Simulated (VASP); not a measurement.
VASP runs on Cs (space group Im-3m) share one base input (PBE GGA, plane waves, VASP's PBE PAW potentials (set 64)) and change the settings named in each case.

**INCAR**
```
ISMEAR=-1
GGA=PE
LREAL=.FALSE.
ISIF=2   ! forces and stress, cell fixed
LMAXMIX=4   ! l cut-off of mixed one-centre charges
LWAVE=.FALSE.
ENCUT=300   ! plane-wave cut-off (eV)
NELM=100
PREC=Accurate
SYSTEM=Cs
SIGMA=0.05
ALGO=Normal   ! blocked Davidson
LCHARG=.FALSE.
LASPH=.TRUE.   ! aspherical one-centre terms
EDIFF=1E-6
```

File KPOINTS:
```
K-points
0
Gamma
 6 6 6
```

File POSCAR:
```
Cs
1
   -3.1597500000     3.1597500000     3.1597500000
    3.1597500000    -3.1597500000     3.1597500000
    3.1597500000     3.1597500000    -3.1597500000
Cs
1
Direct
  0.0000000000   0.0000000000   0.0000000000
```

POTCAR, in this order: Cs_sv (PBE.64 set). Program: vasp_std.

```json
[
 {"change": "base run", "E(σ→0) (eV/atom)": "-0.8350", "pressure (GPa)": "-0.14", "−TS (eV)": "-0.0179"},
 {"change": "GGA removed, POTCAR Cs_sv (LDA.64 set)", "E(σ→0) (eV/atom)": "-0.9314", "pressure (GPa)": "-0.45", "−TS (eV)": "-0.0181"},
 {"change": "GGA_COMPAT = .FALSE., LNONCOLLINEAR = .TRUE., LSORBIT = .TRUE., MAGMOM = 0.0 0.0 0.0, program vasp_ncl", "E(σ→0) (eV/atom)": "-0.9971", "pressure (GPa)": "-0.15", "−TS (eV)": "-0.0179"},
 {"change": "KPOINTS 2×2×2 Γ-centred mesh", "E(σ→0) (eV/atom)": "-0.6551", "pressure (GPa)": "-0.47", "−TS (eV)": "-0.0520"}
]
```
 Energies of different potentials or functionals have different zeros.  Unless said otherwise, spin-orbit coupling is left out, though it shifts the bands of the heavy elements here. At 300 eV the pressure can carry a Pulay error.

Left out are runs that ran out of time, are held back, or changed the cell or the kind of run, fixed moments of cells without a moment, rows past the twelfth, gaps on odd meshes, pressures of charged cells and columns that move by less than the noise.

The structure comes from a computed database's Cs entry; how it stands against other phases isn't given here. The cell was not relaxed at this level, its lattice was scaled by up to 2.5 %.
